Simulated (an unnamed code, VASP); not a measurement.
# YP (zincblende type (invented)): VASP beside the unnamed code, part 2 of 2

Aim: how closely do two programs agree when they are given the same cell, functional and k mesh? The cell is generated by rule, not measured, and may not be a known phase. The cell is taken from a series of runs on this material, whose earlier steps may have relaxed, scaled, displaced or heated it; both programs get it as it stands.

VASP 6.6.1 and the unnamed code.

So far: Starting point; VASP: zone-centre phonons, PBEsol.

## (3) the unnamed code: zone-centre phonons, PBEsol

Level of this step: the unnamed code beside VASP: Kohn-Sham DFT, plane waves, PBEsol (unnamed code).

Unnamed-code runs on norm-conserving files, of PseudoDojo where its log says so.

The same cell, functional and mesh now go to the unnamed code.

input.yaml

```yaml
crystal:
  lattice:
    - [0.0, 3.111345838, 3.111345838]
    - [3.111345838, 0.0, 3.111345838]
    - [3.111345838, 3.111345838, 0.0]
  atoms:
    - { symbol: "Y", position: [0.0, 0.0, 0.0] }
    - { symbol: P, position: [0.25, 0.25, 0.25] }
kpoints:
  mp_grid: { grid: [8, 8, 8] }
hamiltonian:
  xc: pbesol
  pseudopotentials: { kind: nc, accuracy: standard }
scf:
  occupations: { method: fixed }
output:
  eigenvalues: true
basis:
  ecutwfc: 979.61
phonons:
  method: dfpt
  dielectric: true
  rigid_motions: translations
```

On the command line:

```console
$ dft run input.yaml --threads 4 --pin off --max-ram 9216MiB --backend cpu --events-out ev --progress --plain --runs-dir out
```

Numbers of over 12 decimals in the logs are rounded to 6 here.

The log of the run:

```text
Engine: dft, aarch64-unknown-linux-gnu
Pseudopotentials: kind: nc
Pseudopotential: Y, nc, valence charge 11, recommended cutoff 979.609905 eV (normal), Y.nc.paw (PseudoDojo's, or run here from an input of PseudoDojo's; its table is named by hamiltonian.pseudopotentials.accuracy)
Pseudopotential: P, nc, valence charge 5, recommended cutoff 598.650497 eV (normal), P.nc.paw (PseudoDojo's, or run here from an input of PseudoDojo's; its table is named by hamiltonian.pseudopotentials.accuracy)
Functional definition: PBEsol
  exchange = pbesol_x
  correlation = pbesol_c
Crystal: 2 atoms, lattice volume = 60.239 Å³
Basis set: ecut = 979.61 eV, 4279 PW (Γ), exchange–correlation on 90×90×90 points (8 copies of the dense FFT grid, shifted against one another)
Bands: 12, of which v1, the nominal top of the filled ones, is band 8 counted from 1 (7 counted from 0)
Symmetry: 24 space group operations
k-points: 95 of 512 (irreducible under 4 space group operations, time reversal used)
Non-local potential: Y, projectors of the file, l = 0: 2, l = 1: 2, l = 2: 2
Non-local potential: P, projectors of the file, l = 0: 2, l = 1: 2, l = 2: 2
Initial density: superposition of atomic densities (chi_scale 0.1, normalization cell, long waves kept (reshape's long-wave potential 0.00 eV rms))
Initial wavefunctions: pseudopotential atomic-orbital guess
Functional: x = pbesol(κ = 0.804, μ = 0.123457), c = pbesol(β = 0.046)
SCF iter   1: F=—  HF=-1300.531971 eV  |F-HF|=—  |Δ(HF+E_count)|=         —  Δρ=3.44e-2  dr2=1.41e0  ethr=3.10e-3  ⟨swp⟩=5.0  Hψ=6555  notcnv=0  defer=180
preconditioner: auto → none  [insulator: Δε(μ)=2.204 eV  Ē_g=6.996 eV  n_scr=14 (ndim 8)  ℏωp=13.5 eV  f_vac=0.000  ε∞_Penn≈4.7]
SCF iter   2: F=—  HF=-1300.183291 eV  |F-HF|=—  |Δ(HF+E_count)|=   3.49e-1  Δρ=1.58e-2  dr2=1.54e-1  ethr=3.10e-3  ⟨swp⟩=3.0  Hψ=2718  notcnv=0  defer=172
SCF iter   3: F=—  HF=-1300.154034 eV  |F-HF|=—  |Δ(HF+E_count)|=   2.93e-2  Δρ=6.39e-3  dr2=2.61e-2  ethr=9.64e-4  ⟨swp⟩=2.9  Hψ=1807  notcnv=0  defer=187
SCF iter   4: F=—  HF=-1300.153604 eV  |F-HF|=—  |Δ(HF+E_count)|=   4.30e-4  Δρ=2.89e-3  dr2=5.41e-3  ethr=1.63e-4  ⟨swp⟩=2.1  Hψ=1344  notcnv=0  defer=187
SCF iter   5: F=—  HF=-1300.153499 eV  |F-HF|=—  |Δ(HF+E_count)|=   1.05e-4  Δρ=6.24e-4  dr2=2.60e-4  ethr=3.38e-5  ⟨swp⟩=2.7  Hψ=1609  notcnv=0  defer=187
SCF iter   6: F=—  HF=-1300.153525 eV  |F-HF|=—  |Δ(HF+E_count)|=   2.62e-5  Δρ=7.52e-5  dr2=3.49e-6  ethr=1.62e-6  ⟨swp⟩=2.2  Hψ=1524  notcnv=0  defer=187
SCF iter   7: F=—  HF=-1300.153524 eV  |F-HF|=—  |Δ(HF+E_count)|=   1.37e-6  Δρ=1.04e-5  dr2=2.71e-8  ethr=2.18e-8  ⟨swp⟩=2.2  Hψ=1879  notcnv=0  defer=56
SCF iter   8: F=—  HF=-1300.153488 eV  |F-HF|=—  |Δ(HF+E_count)|=   3.60e-5  Δρ=1.25e-6  dr2=3.88e-10  ethr=1.69e-10  ⟨swp⟩=2.7  Hψ=1825  notcnv=0  defer=1
SCF iter   9: F=-1300.153488 eV  HF=-1300.153488 eV  |F-HF|=2.73e-12  |Δ(HF+E_count)|=  9.32e-12  Δρ=1.16e-7  dr2=5.17e-12  ethr=1.00e-12  ⟨swp⟩=9.8  Hψ=8598  notcnv=0
SCF 1 converged in 9 iterations: F = -1300.153488 eV  dr2 = 5.17e-12
DFPT response loops at Γ: preconditioner auto → none (the input reference at scf.mixing.eps_inf says where Resta's filter doesn't serve); β = 0.50; Broyden in place of MSR1
── the response to a field inside a basis, on 8×8×8 k-points: an SCF that follows is theirs, and a resumed run solves both again ──
Bands: 9, of which v1, the nominal top of the filled ones, is band 8 counted from 1 (7 counted from 0)
k-points: 60 of 512 (irreducible under 6 space group operations, time reversal used)
Initial density: handed on by an earlier stage of this run
Initial wavefunctions: pseudopotential atomic-orbital guess (no wavefunctions were taken with the density)
Eigensolver: Dense (60 Hₖ)
SCF iter   1: F=—  HF=-1300.152238 eV  |F-HF|=—  |Δ(HF+E_count)|=         —  Δρ=4.44e-5  dr2=1.52e-7  ethr=1.00e-1
preconditioner: auto → none  [insulator: Δε(μ)=1.552 eV  Ē_g=5.058 eV  n_scr=14 (ndim 8)  ℏωp=13.5 eV  f_vac=0.000  ε∞_Penn≈8.2]
SCF iter   2: F=-1300.152239 eV  HF=-1300.152239 eV  |F-HF|=1.56e-7  |Δ(HF+E_count)|=   4.54e-7  Δρ=2.21e-5  dr2=3.69e-8  ethr=9.52e-10
SCF 1 converged in 2 iterations: F = -1300.152239 eV  dr2 = 3.69e-8
DFPT response loops at Γ: mixed as the last ones told, above
SCF converged after 9 iterations
Free energy (F): -1300.153488 eV
Harris-Foulkes:  -1300.153488 eV  (|F-HF|=2.73e-12)
Internal energy: -1300.153488 eV  (E = F + TS)
E sigma→0 (E₀):  -1300.153488 eV
Fermi energy:    5.385646 eV
--- Per-component energies (eV) ---
  E_band       = -146.830341
  E_kinetic    = 381.368620
  E_local      = -936.403687  (includes V_loc(G=0)·N_el)
  E_nonlocal   = 144.436271
  E_hartree    = 257.634679
  E_xc         = -270.622398
  E_vxc        = -251.500932  (∫ρ·V_xc dr)
  E_ewald      = -876.566973
  E_smearing   = -0.000000  (= −TS)
  E_closure    = -0.000000  (closes the sum)
  Σ components = -1300.153488   (vs F -1300.153488, Δ=0.00e0)
--- Band table (eV; the first three rows and the last of 95) ---
  k-point 0: bands = [... 4 lower, -3.2484, 4.5063, 4.5063, 4.5063, 8.3139, 8.7707, 8.7707, 12.4072]
  k-point 1: bands = [... 4 lower, -3.1507, 4.2552, 4.5654, 4.5654, 8.6712, 8.6712, 8.8493, 12.0420]
  k-point 2: bands = [... 4 lower, -2.9115, 3.8597, 4.6942, 4.6942, 8.6119, 8.6119, 9.7055, 11.3019]
  k-point 94: bands = [... 4 lower, -2.3400, 4.0323, 4.2845, 5.3519, 6.9383, 8.5795, 9.6980, 10.3044]
--- Phonons (Γ-DFPT): 2 representative perturbations + reference, on 95 of 512 k-points (Σ response iterations 6) ---
  k mesh reduced under 4 symmetry operations, with k and −k counted as one. Each operation leaves every solved perturbation unchanged. A smaller set is not considered because the run solves the response to a homogeneous field
  ASR residual: 1.373e-5 → 0.000e0 eV/Å²; symmetrization residual: 4.860e-7 eV/Å²
  ASR residual per site (eV/Å²): 1.37e-5 7.23e-7
  Γ frequencies (cm⁻¹): 0.00 0.00 0.00 281.72 281.72 281.72
  ε∞ (high-frequency dielectric tensor):
        7.331363    -0.000000     0.000000
       -0.000000     7.331363    -0.000000
        0.000000    -0.000000     7.331363
  ε⁰ (static dielectric tensor: ions relaxed, cell fixed):
       11.041921    -0.000000     0.000000
       -0.000000    11.041921     0.000000
        0.000000     0.000000    11.041921
  ε⁰ − ε∞ (ionic part):
        3.710557    -0.000000     0.000000
       -0.000000     3.710557     0.000000
        0.000000     0.000000     3.710557
  softest optical mode at Γ: 281.72 cm⁻¹; the repairs (sum rule, projections) moved no ω² at Γ by more than (0.26 cm⁻¹)²
  Born effective charges Z* (e; rows j = field, columns β = displacement):
    site 0:
         2.87773    0.00000    0.00000
        -0.00000    2.87773    0.00000
        -0.00000    0.00000    2.87773
    site 1:
        -2.87773   -0.00000   -0.00000
         0.00000   -2.87773   -0.00000
         0.00000   -0.00000   -2.87773
  Z* charge neutrality: 1.197e-3 e pre-enforcement
  solved inside a basis spanned on kpoints, on 8×8×8 k-points, its susceptibility summed on 12×12×12: ε∞ is read to err by 2.0e-2, Z* by 1.2e-2 e (field_mesh: kpoints solves on kpoints); Z* is corrected for what the basis lacks
  optical modes at Γ without the LO–TO term, one row a degenerate level:
      ω (cm⁻¹)  modes    IR ((D/Å)²/amu)
        281.72      3            24.9519
  optical modes at Γ + LO–TO along q̂ = [1.0000, 0.0000, 0.0000]:
      ω (cm⁻¹)  modes    IR ((D/Å)²/amu)
        281.72      2            16.6346
        345.74      1             8.3173
  optical modes at Γ + LO–TO along q̂ = [0.0000, 1.0000, 0.0000]:
      ω (cm⁻¹)  modes    IR ((D/Å)²/amu)
        281.72      2            16.6346
        345.74      1             8.3173
  optical modes at Γ + LO–TO along q̂ = [0.0000, 0.0000, 1.0000]:
      ω (cm⁻¹)  modes    IR ((D/Å)²/amu)
        281.72      2            16.6346
        345.74      1             8.3173
```

It took 65 s on 4 threads of Arm Neoverse N1, shared host; peak memory 1.2 GiB.

The column dr2 measures how far the density is from self-consistency, as an energy; F and HF (Harris–Foulkes) agree once it is small.

## (4) Differences

Known differences besides the potentials themselves: fixed occupations in the unnamed code, narrow Gaussian smearing in VASP; VASP's response is taken on the typed mesh, the unnamed code refines its own for the field response alone; the cutoff is 979.61 eV in the unnamed code and 500 eV in VASP. Total energies have different zeros and are not compared.

The two programs side by side:

| quantity | unnamed code | VASP | difference |
| --- | --- | --- | --- |
| ε∞ xx | 7.33 | 7.34 | -0.15 % |
| ε∞ yy | 7.33 | 7.34 | -0.15 % |
| ε∞ zz | 7.33 | 7.34 | -0.15 % |
| Born charge of Y1 (mean of the diagonal) (e) | 2.88 | 2.87 | 0.00 |
| Born charge of P2 (mean of the diagonal) (e) | -2.88 | -2.87 | 0.00 |
| optical mode 1 to 3 (cm⁻¹) | 281.7 | 282.0 | -0.10 % |

Modes are paired by rising frequency, not by their patterns, so a pair may set unlike modes beside each other; they are those without the splitting of longitudinal modes.

## (5) What came out

- r.m.s. difference of the optical zone-centre modes, each program's sorted by frequency (zone-centre phonons, PBEsol): 0.29 cm⁻¹

In words: The r.m.s. difference of the optical zone-centre modes, each program's sorted by frequency is 0.29 cm⁻¹ (zone-centre phonons, PBEsol). Such differences can come from data sets, numerical settings and the points named under the comparisons, not from the functional's error against experiment.

[Lines on the potential files, build, host, timing and source positions are cut from VASP's logs without a mark.]

[Logs are printed without paths, hosts, clocks, repeated set-up lines and the standing remarks that a program may print on its own settings, such as how far it seeks lower states.]

[Hosts, paths, dates, database ids (printed as entryN), source tags and the programs' standing remarks are cut or masked in the printed files.]

[VASP runs that did not converge can be left out without a line of their own.]
